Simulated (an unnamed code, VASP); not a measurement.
# BeH2: VASP beside the unnamed code, part 2 of 2

Wanted: the spread between two codes on one cell, functional and k mesh. The cell is generated by rule, not measured, and may not be a known phase. Of the first pair: The two relaxations start from unlike cells of this crystal (the structure described is the unnamed code's start), so only their ends are compared.

VASP 6.6.1 and the unnamed code.

So far: Starting point; the unnamed code: relaxation of cell and atoms, PBEsol, pair 1; VASP: relaxation of cell and atoms, PBEsol, pair 1; Differences.

The structure was built from a prototype and need not be the compound's stable phase.

### 5. The unnamed code: relaxation of cell and atoms, PBEsol, pair 2

Level of this step: the unnamed code beside VASP: Kohn-Sham DFT, plane waves, PBEsol (unnamed code).

The relaxed volume is the usual yardstick between codes: in a stiff, nearly cubic crystal its relative difference is about their pressure difference at one cell divided by the bulk modulus. This pair takes another cell of the material, with 12 atoms against 6 for the pair before.

The two relaxations start from unlike cells of this crystal, so only their ends are compared.

Contents of input.yaml:

```yaml
crystal:
  lattice:
    - [0.0, 0.0, -3.9388463383]
    - [3.9388463383, 0.0, 0.0]
    - [1.9694231691, -3.9388463383, -1.9694231691]
  atoms:
    - { symbol: Be, position: [0.0, 0.0, 0.0] }
    - { symbol: Be, position: [0.5, 0.5, 0.0] }
    - { symbol: Be, position: [0.75, 0.25, 0.5] }
    - { symbol: Be, position: [0.25, 0.75, 0.5] }
    - { symbol: H, position: [0.625, 0.7392466503, 0.25] }
    - { symbol: H, position: [0.125, 0.0107533497, 0.25] }
    - { symbol: H, position: [0.4892466503, 0.875, 0.75] }
    - { symbol: H, position: [0.7607533497, 0.375, 0.75] }
    - { symbol: H, position: [0.2607533497, 0.375, 0.75] }
    - { symbol: H, position: [0.9892466503, 0.875, 0.75] }
    - { symbol: H, position: [0.125, 0.5107533497, 0.25] }
    - { symbol: H, position: [0.625, 0.2392466503, 0.25] }
kpoints:
  mp_grid: { grid: [10, 10, 10] }
hamiltonian:
  xc: pbesol
scf:
  occupations: { method: methfessel_paxton, width: 0.15 }
output:
  forces: true
  stress: true
  eigenvalues: true
relax:
  adjacent_minimum: "off"
  f_tol: 0.002
  max_steps: 120
  cell: { stress_tol: 0.03 }
```

Command:

```bash
> dft run input.yaml --threads 4 --pin off --max-ram 7168MiB --backend cpu --events-out ev --progress --plain --runs-dir out
```

Numbers of over 12 decimals in the logs are rounded to 6 here.

The log of the run:

```text
[...]
Crystal: 12 atoms, lattice volume = 61.109 Å³
Basis set: ecut = 420 eV, 1225 PW (Γ), exchange–correlation on 54×54×72 points (8 copies of the dense FFT grid, shifted against one another)
Bands: 20, of which v1, the nominal top of the filled ones, is band 8 counted from 1 (7 counted from 0)
Symmetry: 16 space group operations
[...]
k-points: 102 of 1000
[...]
- { symbol: H, position: [0.625, 0.874994, 0.25] }
    - { symbol: H, position: [0.125, -0.124994, 0.250000] }
    - { symbol: H, position: [0.624994, 0.875, 0.750000] }
    - { symbol: H, position: [0.625006, 0.375, 0.750000] }
    - { symbol: H, position: [0.125006, 0.375000, 0.750000] }
    - { symbol: H, position: [1.124994, 0.875000, 0.750000] }
    - { symbol: H, position: [0.125, 0.375006, 0.250000] }
    - { symbol: H, position: [0.625, 0.374994, 0.25] }
[key lines of the parts left out:]
SCF converged after 4 iterations
Free energy (F): -484.368104 eV
Fermi energy:    1.972040 eV
P = ⅓ Tr σ = 0.0029 GPa (0.029 kbar)
```

Elapsed: 23 s, on 4 threads of Arm Neoverse V2, shared host.

### 6. VASP: relaxation of cell and atoms, PBEsol, pair 2

Its own start cell and the same functional, mesh and smearing now go to VASP, with its own data sets.

Contents of INCAR:

```
SYSTEM = BeH2
PREC = Accurate
ENCUT = 600
EDIFF = 1E-07
NELM = 120
ISMEAR = 1
SIGMA = 0.15
LREAL = .FALSE.
ALGO = Normal
GGA = PS
NBANDS = 20
LORBIT = 11
LWAVE = .FALSE.
LCHARG = .FALSE.
ISIF = 3
IBRION = 2
NSW = 80
EDIFFG = -0.005
LASPH = .TRUE.
GGA_COMPAT = .FALSE.
NELMIN = 4
EFERMI = MIDGAP
KPAR = 2
```

Contents of POSCAR:

```
BeH2
1.0
    0.0000000000      0.0000000000     -4.7965478314
    4.7965478314      0.0000000000      0.0000000000
    2.3982739157     -3.4234159189     -2.3982739157
Be H
4 8
Direct
    0.0000000000      0.0000000000      0.0000000000
    0.5000000000      0.5000000000      0.0000000000
    0.7500000000      0.2500000000      0.5000000000
    0.2500000000      0.7500000000      0.5000000000
    0.6250000000      0.8751773747      0.2500000000
    0.1250000000      0.8748226254      0.2500000000
    0.6251773746      0.8750000000      0.7500000000
    0.6248226253      0.3750000000      0.7500000000
    0.1248226253      0.3750000000      0.7500000000
    0.1251773746      0.8750000000      0.7500000000
    0.1250000000      0.3748226254      0.2500000000
    0.6250000000      0.3751773747      0.2500000000
```

Contents of KPOINTS:

```
Automatic mesh
0
Gamma
10 10 10
0 0 0
```

PAW data sets: Be and H (PBE family, release 64).

Command:

```bash
> mpirun -np 2 vasp_std
```

The log of the run:

```text
[banner, memory and clock lines left out]
running    2 mpi-ranks, on    1 nodes
[...]
[... a notice as in an earlier step ...]

 LDA part: xc-table for (Slater+PW92), standard interpolation
 POSCAR, INCAR and KPOINTS ok, starting setup
[...]
entering main loop
       N       E                     dE             d eps       ncg     rms          rms(c)
DAV:   1     0.358049730569E+01    0.35805E+01   -0.66760E+03  4080   0.748E+02
DAV:   2    -0.394949033551E+02   -0.43075E+02   -0.39313E+02  5356   0.126E+02
DAV:   3    -0.417129573251E+02   -0.22181E+01   -0.21981E+01  5352   0.251E+01
DAV:   4    -0.417223791721E+02   -0.94218E-02   -0.94164E-02  4992   0.190E+00
[...]
DAV:  11    -0.401322265095E+02    0.40038E-05   -0.89383E-06  4648   0.127E-02    0.207E-03
DAV:  12    -0.401322263682E+02    0.14128E-06   -0.31120E-07  4796   0.277E-03    0.309E-04
DAV:  13    -0.401322263400E+02    0.28261E-07   -0.42032E-09  2884   0.400E-04
   1 F= -.40132226E+02 E0= -.40132226E+02  d E =-.401322E+02
[... from here on, the cycles between the ionic steps are left out ...]
   2 F= -.40132576E+02 E0= -.40132576E+02  d E =-.349818E-03
   3 F= -.40132813E+02 E0= -.40132813E+02  d E =-.586195E-03
   4 F= -.40132821E+02 E0= -.40132821E+02  d E =-.594979E-03
   5 F= -.40132900E+02 E0= -.40132900E+02  d E =-.786550E-04
   6 F= -.40133074E+02 E0= -.40133074E+02  d E =-.252712E-03
   7 F= -.40133149E+02 E0= -.40133149E+02  d E =-.327582E-03
[...]
reached required accuracy - stopping structural energy minimisation
```

Parts of OUTCAR (step 6):

```text
  Total       -0.0009530      0.0271752     -0.0009530      0.0000000      0.0000000     -0.0000000
  in kB       -0.0192962      0.5502412     -0.0192962      0.0000000      0.0000000     -0.0000000
  external PRESSURE =       0.1705496 kB  Pullay stress =       0.0000000 kB

 POSITION                                       TOTAL-FORCE (eV/Angst)
 -----------------------------------------------------------------------------------
      0.00000     -0.00000     -0.00000         0.000000      0.000000      0.000000
      2.41060     -0.00000     -2.41060         0.000000      0.000000      0.000000
      2.41060     -1.70212     -4.82120         0.000000      0.000000      0.000000
      4.82120     -1.70212     -2.41060         0.000000      0.000000      0.000000
      4.82134     -0.85106     -3.61590        -0.000149     -0.000000      0.000000
      4.82107     -0.85106     -1.20530         0.000149      0.000000      0.000000
      6.02650     -2.55318     -4.82134         0.000000      0.000000      0.000149
      3.61590     -2.55318     -4.82107         0.000000     -0.000000     -0.000149
      3.61590     -2.55318     -2.41047         0.000000     -0.000000     -0.000149
      6.02650     -2.55318     -2.41073         0.000000      0.000000      0.000149
      2.41047     -0.85106     -1.20530         0.000149      0.000000      0.000000
      2.41073     -0.85106     -3.61590        -0.000149      0.000000      0.000000
 -----------------------------------------------------------------------------------
    total drift:                               -0.000000     -0.000000     -0.000000

  FREE ENERGIE OF THE ION-ELECTRON SYSTEM (eV)
  ---------------------------------------------------
  free  energy   TOTEN  =       -40.1331489004 eV

  energy  without entropy=      -40.1331489004  energy(sigma->0) =      -40.13314890

[... 1 part as in an earlier step ...]

[... 3 further parts left out ...]
[key lines of the parts left out:]
E-fermi :   1.2726
```

### 7. Differences

The two programs side by side:

```
                                         quantity  unnamed  VASP  difference
                                      volume (Å³)   78.99  79.13     -0.18 %
edge a after relaxation, in the typed setting (Å)   4.814  4.821     -0.14 %
edge c after relaxation, in the typed setting (Å)   4.817  4.818     -0.02 %
```

### 8. VASP: zone-centre phonons, PBEsol

Second derivatives magnify differences that forces hide, and they need a tight electronic threshold. This pair takes another cell of the material, with 3 atoms against 12 for the pair before.

Contents of INCAR:

```
SYSTEM = BeH2
PREC = Accurate
ENCUT = 600
EDIFF = 1E-08
NELM = 120
ISMEAR = 1
SIGMA = 0.15
LREAL = .FALSE.
ALGO = Normal
GGA = PS
NBANDS = 8
LORBIT = 11
LWAVE = .FALSE.
LCHARG = .FALSE.
ISIF = 2
IBRION = 8
LASPH = .TRUE.
GGA_COMPAT = .FALSE.
KPAR = 2
```

Contents of POSCAR:

```
BeH2
1.0
    0.0000000000      1.9694231691      1.9694231691
    1.9694231691      0.0000000000      1.9694231691
    1.9694231691      1.9694231691      0.0000000000
Be H
1 2
Direct
    0.0000000000      0.0000000000      0.0000000000
    0.2500000000      0.2500000000      0.2500000000
    0.7500000000      0.7500000000      0.7500000000
```

Contents of KPOINTS:

```
Automatic mesh
0
Gamma
16 16 16
0 0 0
```

Command:

```bash
> mpirun -np 2 vasp_std
```

The log of the run:

```text
[banner, memory and clock lines left out]
running    2 mpi-ranks, on    1 nodes
[...]
[... a notice as in an earlier step ...]

 LDA part: xc-table for (Slater+PW92), standard interpolation
 POSCAR, INCAR and KPOINTS ok, starting setup
[...]
entering main loop
       N       E                     dE             d eps       ncg     rms          rms(c)
DAV:   1    -0.494640044420E+01   -0.49464E+01   -0.22848E+03  2360   0.478E+02
DAV:   2    -0.958552725360E+01   -0.46391E+01   -0.44580E+01  3384   0.514E+01
DAV:   3    -0.962040966378E+01   -0.34882E-01   -0.34874E-01  2664   0.434E+00
DAV:   4    -0.962041721235E+01   -0.75486E-05   -0.75483E-05  3616   0.737E-02
[...]
DAV:  12    -0.940242345377E+01    0.11783E-07   -0.15266E-09  2096   0.291E-04    0.141E-04
DAV:  13    -0.940242344051E+01    0.13258E-07   -0.59441E-10  1408   0.140E-04    0.152E-05
DAV:  14    -0.940242343978E+01    0.72696E-09   -0.33943E-11  1400   0.397E-05
   1 F= -.94024234E+01 E0= -.94022195E+01  d E =-.611842E-03
[...]
RMM:   6    -0.633671225892E-02    0.73974E-06   -0.51296E-10  9212   0.184E-04    0.180E-05
RMM:   7    -0.633662677619E-02    0.85483E-07   -0.71654E-12  9402   0.173E-05    0.607E-06
RMM:   8    -0.633665193835E-02   -0.25162E-07   -0.78405E-13  8248   0.389E-06    0.627E-07
RMM:   9    -0.633665324385E-02   -0.13055E-08   -0.28495E-13  6815   0.829E-07    0.351E-08
 first order change of Fermi-energy  -0.24158E-04
 force on displaced ion       1 direction 1 :  -1.288   0.000   0.000
 Linear response progress:
  Degree of freedom:   2/  2
       N       E                     dE             d eps       ncg     rms          rms(c)
RMM:   1    -0.162323661947E-01   -0.16232E-01    0.48995E-03 21806   0.603E-01
RMM:   2    -0.161395837903E-01    0.92782E-04   -0.16500E-04 15869   0.883E-02    0.100E-01
RMM:   3    -0.164946690150E-01   -0.35509E-03   -0.27753E-05 16031   0.303E-02    0.575E-02
RMM:   4    -0.172841362668E-01   -0.78947E-03   -0.46328E-05 15510   0.382E-02    0.221E-03
RMM:   5    -0.172952847791E-01   -0.11149E-04   -0.20087E-07 16614   0.319E-03    0.304E-04
RMM:   6    -0.172952881065E-01   -0.33273E-08   -0.14557E-09 16838   0.268E-04    0.809E-05
 first order change of Fermi-energy   0.52235E-05
 force on displaced ion       2 direction 1 :  -3.096  -0.000  -0.000
 Linear response finished
```

From OUTCAR (step 8):

```text
  Total        0.0141233      0.0141233      0.0141233     -0.0000000     -0.0000000     -0.0000000
  in kB        1.4811565      1.4811565      1.4811565     -0.0000000     -0.0000000     -0.0000000
  external PRESSURE =       1.4811565 kB  Pullay stress =       0.0000000 kB

 POSITION                                       TOTAL-FORCE (eV/Angst)
 -----------------------------------------------------------------------------------
      0.00000      0.00000      0.00000        -0.000000      0.000000     -0.000000
      0.98471      0.98471      0.98471         0.000000     -0.000000     -0.000000
      2.95413      2.95413      2.95413         0.000000      0.000000      0.000000
 -----------------------------------------------------------------------------------
    total drift:                                0.000000      0.000000      0.000000

[... 2 further parts left out ...]
```

### 9. The unnamed code: zone-centre phonons, PBEsol

The same cell, functional, mesh and smearing now go to the unnamed code, which takes its cutoff from its data sets.

The cell is taken from a series of runs on this material, whose earlier steps may have relaxed, scaled, displaced or heated it; both programs get it as it stands.

Contents of input.yaml:

```yaml
crystal:
  lattice:
    - [0.0, 1.9694231691, 1.9694231691]
    - [1.9694231691, 0.0, 1.9694231691]
    - [1.9694231691, 1.9694231691, 0.0]
  atoms:
    - { symbol: Be, position: [0.0, 0.0, 0.0] }
    - { symbol: H, position: [0.25, 0.25, 0.25] }
    - { symbol: H, position: [0.75, 0.75, 0.75] }
kpoints:
  mp_grid: { grid: [16, 16, 16] }
hamiltonian:
  xc: pbesol
scf:
  occupations: { method: methfessel_paxton, width: 0.15 }
output:
  eigenvalues: true
phonons:
  method: dfpt
  qmesh: [4, 4, 4]
  temperatures: { t_max: 1000, t_step: 50 }
  qpath:
    path:
      - [[0.0, 0.0, 0.0], [0.5, 0.0, 0.5], [0.625, 0.25, 0.625]]
      - [[0.375, 0.375, 0.75], [0.0, 0.0, 0.0], [0.5, 0.5, 0.5], [0.5, 0.25, 0.75], [0.5, 0.0, 0.5]]
    npoints: 10
```

Command:

```bash
> dft run input.yaml --threads 4 --pin off --max-ram 7168MiB --backend cpu --events-out ev --progress --plain --runs-dir out
```

The log of the run:

```text
[...]
largest difference from the sums on the solved wave vectors: F 6.94e-2 eV, S 9.71e-5 and C_V 2.75e-5 eV/K
  zero-point energy: 0.312536 eV/cell   skipped modes (ω ≤ 0): 1856, of them read as no rigid motion or as one in doubt: 1853 (3.008e0 modes/cell left out, lowest -1502.13 cm⁻¹)   left out of the sums: 3.34e-1 of the cell's modes: C_V's classical limit lies that fraction below 3 k_B per atom; for a crystal, a wire or a layer, F and S can be off by more, and a phonons.interpolated_qmesh denser along its periods is the remedy for the sampling
[key lines of the parts left out:]
SCF converged after 6 iterations
Free energy (F): -120.454303 eV
Fermi energy:    6.235849 eV
```

It took 44 s on 4 threads of Arm Neoverse V2, shared host.

### 10. Side by side

What differs besides the data sets and the points named for the pairs above, as far as they apply: VASP's run holds the zone centre alone. Total energies have different zeros and are not compared.

Compared:

```
                  quantity  unnamed   VASP  difference
optical mode 1 to 3 (cm⁻¹)   444.9   462.0     -3.71 %
optical mode 4 to 6 (cm⁻¹)  1218.4  1228.5     -0.82 %
```

Modes are paired by rising frequency, not by their patterns, so a pair may set unlike modes beside each other; they are those without the splitting of longitudinal modes.

### 11. Summary of results

```yaml
difference_in_edge_c_after_relaxation_in_the_typed_setting_relaxation_of_cell_and_atoms_pbesol_pair_1: 3.1 %
difference_in_volume_relaxation_of_cell_and_atoms_pbesol_pair_2: -0.18 %
r_m_s_difference_of_the_optical_zone_centre_modes_each_program_s_sorted_by_frequency_zone_centre_phonons_pbesol: 14 cm⁻¹
difference_in_optical_mode_1_to_3_zone_centre_phonons_pbesol: -3.7 %
```

**Reading.** The difference in edge c after relaxation, in the typed setting is 3.1 % (relaxation of cell and atoms, PBEsol, pair 1), beyond the 1.2 % picked in this series as the mark of a large difference, as far as the stopping tolerances let one tell. What causes the difference of the relaxation of cell and atoms, PBEsol, pair 1 pair stays open here. Among the rows given in per cent, the largest difference of the zone-centre phonons, PBEsol pair is in optical mode 1 to 3, -3.7 %. Such differences can come from data sets, numerical settings and the points named under the comparisons, not from the functional's error against experiment.

[Lines on the potential files, build, host, timing and source positions are cut from VASP's logs without a mark.]

[Logs are printed without paths, hosts, clocks, repeated set-up lines and the standing remarks that a program may print on its own settings, such as how far it seeks lower states.]

[Hosts, paths, dates, database ids (printed as entryN), source tags and the programs' standing remarks are cut or masked in the printed files.]

[VASP runs that did not converge can be left out without a line of their own.]
